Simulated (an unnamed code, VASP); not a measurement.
# Cross-check of SiC ((8,0) SiC nanotube) between VASP and the unnamed code, part 2 of 2

Wanted: the spread between two codes on one cell, functional and k mesh. Of the first pair: The structure shown is the start of the unnamed-code relaxation below; VASP solves that cell, so the two are compared at the walk's first step.

VASP 6.6.1 and the unnamed code.

So far. Step 4 (Comparison): The forces differ by 4.2 meV/Å r.m.s., which is 1.2 % of the r.m.s. force of 0.360 eV/Å (both taken over all components).

### Step 5. The unnamed code: relaxation, PBE

This run makes the geometry at which the two programs are then compared. The cell compared in this pair holds 1153.90 Å³, against 1159.61 Å³ for the pair before.

The structure compared here is the end of the unnamed-code relaxation.

This is the run of step 2 again, met here at its other cell.

### Step 6. VASP: single point, PBE, cell relaxed in part, pair 2

The same cell, functional, mesh and smearing now go to VASP, with its own data sets.

File INCAR:

```
SYSTEM = SiC
PREC = Accurate
ENCUT = 600
EDIFF = 1E-06
NELM = 120
ISMEAR = -1
SIGMA = 0.05
LREAL = Auto
ALGO = Normal
GGA = PE
NBANDS = 88
LORBIT = 11
LWAVE = .FALSE.
LCHARG = .FALSE.
ISIF = 2
LASPH = .TRUE.
GGA_COMPAT = .FALSE.
EFERMI = MIDGAP
KPAR = 4
```

File POSCAR:

```
SiC
1.0
   14.6950000000      0.0000000000      0.0000000000
    0.0000000000     14.6950000000      0.0000000000
    0.0000000000      0.0000000000      5.3435440027
Si C
16 16
Direct
    0.2324470329      0.5000000000      0.9996487704
    0.3108060631      0.6891939369      0.9996404713
    0.3108060631      0.3108060631      0.9996404713
    0.5000000000      0.7675529671      0.9996487704
    0.5000000000      0.2324470329      0.9996487704
    0.6891939369      0.6891939369      0.9996404713
    0.7675529671      0.5000000000      0.9996487704
    0.2528062400      0.6023883897      0.4996514977
    0.2528062400      0.3976116103      0.4996514977
    0.3976116103      0.7471937600      0.4996514977
    0.3976116103      0.2528062400      0.4996514977
    0.6023883897      0.7471937600      0.4996514977
    0.6023883897      0.2528062400      0.4996514977
    0.7471937600      0.6023883897      0.4996514977
    0.7471937600      0.3976116103      0.4996514977
    0.6891939369      0.3108060631      0.9996404713
    0.2253035523      0.5000000000      0.3336834123
    0.3057745168      0.6942254832      0.3336845958
    0.3057745168      0.3057745168      0.3336845958
    0.5000000000      0.7746964477      0.3336834123
    0.5000000000      0.2253035523      0.3336834123
    0.6942254832      0.6942254832      0.3336845958
    0.6942254832      0.3057745168      0.3336845958
    0.7746964477      0.5000000000      0.3336834123
    0.2462139352      0.6051211081      0.8336865433
    0.2462139352      0.3948788919      0.8336865433
    0.3948788919      0.7537860648      0.8336865433
    0.3948788919      0.2462139352      0.8336865433
    0.6051211081      0.7537860648      0.8336865433
    0.6051211081      0.2462139352      0.8336865433
    0.7537860648      0.6051211081      0.8336865433
    0.7537860648      0.3948788919      0.8336865433
```

File KPOINTS:

```
Automatic mesh
0
Gamma
1 1 15
0 0 0
```

PAW data sets: Si and C (PBE family, release 64).

The run is started by

```console
$ mpirun -np 4 vasp_std
```

Log:

```text
[... set-up lines as in an earlier step ...]
 entering main loop
       N       E                     dE             d eps       ncg     rms          rms(c)
DAV:   1     0.858336916413E+03    0.85834E+03   -0.49998E+04  1408   0.125E+03
DAV:   2    -0.100205381879E+03   -0.95854E+03   -0.91402E+03  1968   0.241E+02
DAV:   3    -0.257890636393E+03   -0.15769E+03   -0.15580E+03  1736   0.930E+01
DAV:   4    -0.266861362229E+03   -0.89707E+01   -0.89396E+01  1904   0.260E+01
[...]
DAV:  18    -0.221768680037E+03   -0.65542E-04   -0.10799E-05  1344   0.641E-03    0.241E-03
DAV:  19    -0.221768687180E+03   -0.71432E-05   -0.28199E-06  1336   0.340E-03    0.170E-03
DAV:  20    -0.221768686554E+03    0.62589E-06   -0.41921E-07  1208   0.185E-03
   1 F= -.22176869E+03 E0= -.22176869E+03  d E =-.775043E-06
```

OUTCAR, selected parts (step 6):

```text
  Total       -0.4195467     -0.4195467     -0.7332084      0.0000000      0.0000000      0.0000000
  in kB       -0.5825353     -0.5825353     -1.0180507      0.0000000      0.0000000      0.0000000
  external PRESSURE =      -0.7277071 kB  Pullay stress =       0.0000000 kB

 POSITION                                       TOTAL-FORCE (eV/Angst)
 -----------------------------------------------------------------------------------
      3.41581      7.34750      5.34167         0.002807     -0.000000      0.025238
      4.56730     10.12770      5.34162         0.002532     -0.002532      0.021867
      4.56730      4.56730      5.34162         0.002532      0.002532      0.021867
      7.34750     11.27919      5.34167         0.000000     -0.002807      0.025238
      7.34750      3.41581      5.34167         0.000000      0.002807      0.025238
     10.12770     10.12770      5.34162        -0.002532     -0.002532      0.021867
     11.27919      7.34750      5.34167        -0.002807     -0.000000      0.025238
      3.71499      8.85210      2.66991         0.003430     -0.000346      0.021056
      3.71499      5.84290      2.66991         0.003430      0.000346      0.021056
      5.84290     10.98001      2.66991         0.000346     -0.003430      0.021056
      5.84290      3.71499      2.66991         0.000346      0.003430      0.021056
      8.85210     10.98001      2.66991        -0.000346     -0.003430      0.021056
      8.85210      3.71499      2.66991        -0.000346      0.003430      0.021056
     10.98001      8.85210      2.66991        -0.003430     -0.000346      0.021056
[...]
-----------------------------------------------------------------------------------
    total drift:                                0.000000      0.000000     -0.006287

  FREE ENERGIE OF THE ION-ELECTRON SYSTEM (eV)
  ---------------------------------------------------
  free  energy   TOTEN  =      -221.7686865539 eV

  energy  without entropy=     -221.7686857789  energy(sigma->0) =     -221.76868617

[... 1 part as in an earlier step ...]

[... 2 further parts left out ...]
[key lines of the parts left out:]
E-fermi :  -0.5395
```

### Step 7. Comparison

What differs besides the data sets and the points named for the pairs above, as far as they apply: the cutoff is 420 eV in the unnamed code and 600 eV in VASP (PREC = Accurate, projectors in real space); the unnamed code's pressure holds a Pulay correction, VASP's none. Total energies have different zeros and are not compared.

Both answers:

| quantity | unnamed code | VASP | difference |
| --- | --- | --- | --- |
| pressure (GPa) | -0.01 | -0.07 | +0.06 |
| gap on the k mesh (eV) | 1.352 | 1.343 | +0.009 |

The largest component of a force difference here is 4 meV/Å. A gap on the mesh is an upper bound, since the band edges may lie between its points.

### Step 8. Outcome

```yaml
r_m_s_force_difference_single_point_pbe_start_cell_pair_1: 1.2 % of the r.m.s. force
difference_in_gap_on_the_k_mesh_single_point_pbe_cell_relaxed_in_part_pair_2: 0.0089 eV
```

The r.m.s. force difference is 1.2 % of the r.m.s. force (single point, PBE, start cell, pair 1), within the 3 % picked in this series as the mark of a large difference. How closely two codes agree says nothing of how well the functional describes the real material.

[Lines on the potential files, build, host, timing and source positions are cut from VASP's logs without a mark.]

[Logs are printed without paths, hosts, clocks, repeated set-up lines and the standing remarks that a program may print on its own settings, such as how far it seeks lower states.]

[Hosts, paths, dates, database ids (printed as entryN), source tags and the programs' standing remarks are cut or masked in the printed files.]

[VASP runs that did not converge can be left out without a line of their own.]
